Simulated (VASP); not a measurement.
Method: PBE GGA, VASP's PBE PAW potentials (set 64) (plane waves; VASP 6.6.1).

VASP ran on this input.

**KPOINTS**
```
Automatic mesh
0
Gamma
5 5 5
0 0 0
```

INCAR:
```
# general
SYSTEM   =  GeF4
PREC     =  Accurate
ENCUT    =  500
LREAL    =  .False.
LASPH    =  .True.

# electronic loop
EDIFF    =  1E-6
NELM     =  100
ALGO     =  Normal
LMAXMIX  =  4

# smearing
ISMEAR   =  0
SIGMA    =  0.05

# functional
GGA      =  PE

# ions
IBRION   =  2
NSW      =  60
ISIF     =  3
EDIFFG   =  -0.02

# output
LWAVE    =  .False.
LCHARG   =  .False.
```

### POSCAR
```
GeF4
1
   -2.7332859824     2.7332859824     2.7332859824
    2.7332859824    -2.7332859824     2.7332859824
    2.7332859824     2.7332859824    -2.7332859824
Ge F
1 4
Direct
  0.0000000000   0.0000000000   0.0000000000
  0.0000000000   0.6377971109   0.0000000000
  0.3622028891   0.3622028891   0.3622028891
  0.6377971109   0.0000000000   0.0000000000
  0.0000000000   0.0000000000   0.6377971109
```

POTCAR, in this order: Ge_d F (PBE.64 set). Program: vasp_std.

The run wrote:

**OUTCAR**
```
 ion  position               nearest neighbor table
   1  0.000  0.000  0.000-   2 1.71   3 1.71   4 1.71   5 1.71
   2  0.000  0.638  0.000-   1 1.71
   3  0.362  0.362  0.362-   1 1.71
   4  0.638  0.000  0.000-   1 1.71
   5  0.000  0.000  0.638-   1 1.71
  LATTYP: Found a body centered cubic cell.
 ALAT       =     5.4665719648
 Subroutine PRICEL returns:
 Original cell was already a primitive cell.
 Subroutine GETGRP returns: Found 24 space group operations
The static configuration has the point symmetry T_d .
The dynamic configuration has the point symmetry T_d .
 Subroutine INISYM returns: Found 24 space group operations
 Subroutine IBZKPT returns following result:
 Found     10 irreducible k-points:

 Following reciprocal coordinates:
            Coordinates               Weight
  0.000000  0.000000  0.000000      1.000000
  0.200000  0.000000  0.000000     12.000000
  0.400000  0.000000  0.000000     12.000000
  0.200000  0.200000  0.000000     24.000000
  0.400000  0.200000  0.000000     24.000000
  0.200000  0.200000  0.200000      8.000000
 -0.200000  0.200000  0.200000      6.000000
 -0.400000  0.400000  0.200000     24.000000
 -0.400000 -0.400000  0.200000      8.000000
 -0.400000  0.400000  0.400000      6.000000
   k-points           NKPTS =     10   k-points in BZ     NKDIM =     10   number of bands    NBANDS=     25
   number of dos      NEDOS =    301   number of ions     NIONS =      5
   total plane-waves  NPLWV =  46656
   dimension x,y,z NGX =    36 NGY =   36 NGZ =   36
   dimension x,y,z NGXF=    72 NGYF=   72 NGZF=   72
   ions per type =               1   4
   PREC   = accura    normal or accurate (medium, high low for compatibility)
   ISTART =      0    job   : 0-new  1-cont  2-samecut
   ICHARG =      2    charge: 1-file 2-atom 10-const
   ISPIN  =      1    spin polarized calculation?
   LNONCOLLINEAR =      F non collinear calculations
...
```

File OSZICAR:
```
       N       E                     dE             d eps       ncg     rms          rms(c)
DAV:   1     0.476105500260E+03    0.47611E+03   -0.22596E+04   617   0.310E+03
DAV:   2     0.348413599742E+02   -0.44126E+03   -0.43136E+03   597   0.828E+02
DAV:   3    -0.231203214000E+02   -0.57962E+02   -0.57770E+02   516   0.193E+02
DAV:   4    -0.260854245856E+02   -0.29651E+01   -0.29606E+01   669   0.500E+01
DAV:   5    -0.261459873631E+02   -0.60563E-01   -0.60544E-01   599   0.681E+00    0.106E+01
DAV:   6    -0.234162524568E+02    0.27297E+01   -0.92978E+00   685   0.790E+01    0.434E+00
DAV:   7    -0.233861438411E+02    0.30109E-01   -0.75693E-01   569   0.636E+00    0.238E+00
DAV:   8    -0.233598138310E+02    0.26330E-01   -0.14205E-01   651   0.457E+00    0.454E-01
DAV:   9    -0.233583621231E+02    0.14517E-02   -0.21451E-02   694   0.418E+00    0.158E-01
DAV:  10    -0.233589833297E+02   -0.62121E-03   -0.41372E-03   601   0.527E-01    0.772E-02
DAV:  11    -0.233590173239E+02   -0.33994E-04   -0.27663E-04   588   0.167E-01    0.394E-02
DAV:  12    -0.233590214464E+02   -0.41225E-05   -0.18602E-05   642   0.366E-02    0.196E-02
DAV:  13    -0.233590238383E+02   -0.23919E-05   -0.10414E-05   543   0.632E-02    0.264E-03
DAV:  14    -0.233590238768E+02   -0.38488E-07   -0.46341E-07   341   0.230E-02
   1 F= -.23359024E+02 E0= -.23359024E+02  d E =-.233590E+02
       N       E                     dE             d eps       ncg     rms          rms(c)
DAV:   1    -0.234062700351E+02   -0.47246E-01   -0.86773E-01   695   0.175E+01    0.166E+00
DAV:   2    -0.233658662792E+02    0.40404E-01   -0.14166E-01   560   0.335E+00    0.461E-01
DAV:   3    -0.233613788881E+02    0.44874E-02   -0.47947E-03   637   0.328E+00    0.218E-01
DAV:   4    -0.233599292791E+02    0.14496E-02   -0.19639E-03   615   0.233E+00    0.579E-02
DAV:   5    -0.233599489818E+02   -0.19703E-04   -0.56014E-04   718   0.297E-01    0.491E-02
DAV:   6    -0.233599197388E+02    0.29243E-04   -0.56307E-05   701   0.115E-01    0.251E-02
DAV:   7    -0.233599067740E+02    0.12965E-04   -0.25557E-05   735   0.225E-01    0.644E-03
DAV:   8    -0.233599063840E+02    0.39005E-06   -0.42544E-06   491   0.293E-02
   2 F= -.23359906E+02 E0= -.23359906E+02  d E =-.882507E-03
       N       E                     dE             d eps       ncg     rms          rms(c)
DAV:   1    -0.233663226466E+02   -0.64159E-02   -0.11229E-01   695   0.614E+00    0.602E-01
DAV:   2    -0.233610599764E+02    0.52627E-02   -0.18615E-02   560   0.121E+00    0.166E-01
DAV:   3    -0.233604765373E+02    0.58344E-03   -0.62583E-04   628   0.125E+00    0.789E-02
DAV:   4    -0.233602873165E+02    0.18922E-03   -0.24822E-04   623   0.846E-01    0.214E-02
DAV:   5    -0.233602908977E+02   -0.35812E-05   -0.70305E-05   727   0.102E-01    0.182E-02
DAV:   6    -0.233602891346E+02    0.17631E-05   -0.72142E-06   661   0.397E-02    0.949E-03
DAV:   7    -0.233602891247E+02    0.98480E-08   -0.31680E-06   502   0.811E-02
   3 F= -.23360289E+02 E0= -.23360289E+02  d E =-.126525E-02
       N       E                     dE             d eps       ncg     rms          rms(c)
DAV:   1    -0.233814440060E+02   -0.21155E-01   -0.98071E-01   598   0.127E+01    0.108E+00
DAV:   2    -0.233648749466E+02    0.16569E-01   -0.65398E-02   543   0.235E+00    0.315E-01
DAV:   3    -0.233628590640E+02    0.20159E-02   -0.28688E-03   726   0.230E+00    0.136E-01
DAV:   4    -0.233623294142E+02    0.52965E-03   -0.90370E-04   639   0.158E+00    0.352E-02
DAV:   5    -0.233623428191E+02   -0.13405E-04   -0.36629E-04   744   0.266E-01    0.280E-02
DAV:   6    -0.233623316439E+02    0.11175E-04   -0.17377E-05   833   0.937E-02    0.135E-02
DAV:   7    -0.233623277977E+02    0.38462E-05   -0.42094E-06   586   0.697E-02    0.249E-03
DAV:   8    -0.233623276246E+02    0.17316E-06   -0.12811E-06   295   0.123E-02
   4 F= -.23362328E+02 E0= -.23362328E+02  d E =-.203850E-02
       N       E                     dE             d eps       ncg     rms          rms(c)
DAV:   1    -0.235347888071E+02   -0.17246E+00   -0.88079E+00   598   0.385E+01    0.320E+00
DAV:   2    -0.233884656721E+02    0.14632E+00   -0.56201E-01   550   0.696E+00    0.945E-01
DAV:   3    -0.233702226952E+02    0.18243E-01   -0.26405E-02   718   0.654E+00    0.397E-01
DAV:   4    -0.233655964845E+02    0.46262E-02   -0.76648E-03   639   0.467E+00    0.103E-01
DAV:   5    -0.233657239593E+02   -0.12747E-03   -0.33196E-03   751   0.834E-01    0.797E-02
DAV:   6    -0.233656422923E+02    0.81667E-04   -0.17484E-04   829   0.314E-01    0.345E-02
DAV:   7    -0.233656296824E+02    0.12610E-04   -0.32766E-05   824   0.155E-01    0.671E-03
DAV:   8    -0.233656292418E+02    0.44057E-06   -0.81549E-06   535   0.442E-02
   5 F= -.23365629E+02 E0= -.23365629E+02  d E =-.534012E-02
```

File OUTCAR:
```
------------------------ aborting loop because EDIFF is reached ----------------------------------------
  FORCE on cell =-STRESS in cart. coord.  units (eV):
  Direction    XX          YY          ZZ          XY          YZ          ZX
  --------------------------------------------------------------------------------------
  Total        0.0069707      0.0069707      0.0069707     -0.0000000      0.0000000      0.0000000
  in kB        0.1322528      0.1322528      0.1322528     -0.0000000      0.0000000      0.0000000
  external PRESSURE =       0.1322528 kB  Pullay stress =       0.0000000 kB
  volume of cell :       84.45
      direct lattice vectors                 reciprocal lattice vectors
    -2.763811435  2.763811435  2.763811435     0.000000000  0.180909592  0.180909592
     2.763811435 -2.763811435  2.763811435     0.180909592  0.000000000  0.180909592
     2.763811435  2.763811435 -2.763811435     0.180909592  0.180909592  0.000000000
  FREE ENERGIE OF THE ION-ELECTRON SYSTEM (eV)
  ---------------------------------------------------
  free  energy   TOTEN  =       -23.3656292418 eV

  energy  without entropy=      -23.3656292418  energy(sigma->0) =      -23.36562924

 reached required accuracy - stopping structural energy minimisation
```
(Selected blocks of OUTCAR.)

**CONTCAR**
```
GeF4
   1.00000000000000
    -2.7638114353602887    2.7638114353602887    2.7638114353602887
     2.7638114353602887   -2.7638114353602887    2.7638114353602887
     2.7638114353602887    2.7638114353602887   -2.7638114353602887
  Ge              F
     1     4
Direct
     0.0000000000000000    0.0000000000000000    0.0000000000000000
     0.0000000000000000    0.6415533265274924    0.0000000000000000
     0.3584466734725075    0.3584466734725075    0.3584466734725075
     0.6415533265274924    0.0000000000000000    0.0000000000000000
     0.0000000000000000    0.0000000000000000    0.6415533265274924
```

Energy and stress use the plane-wave basis of the starting cell.

The structure comes from a computed database's GeF4 entry (I-43m); how it stands against other phases isn't given here. This run relaxes it. Symmetry was kept, so distortions that lower it aren't found. The start is the result of an earlier pass.
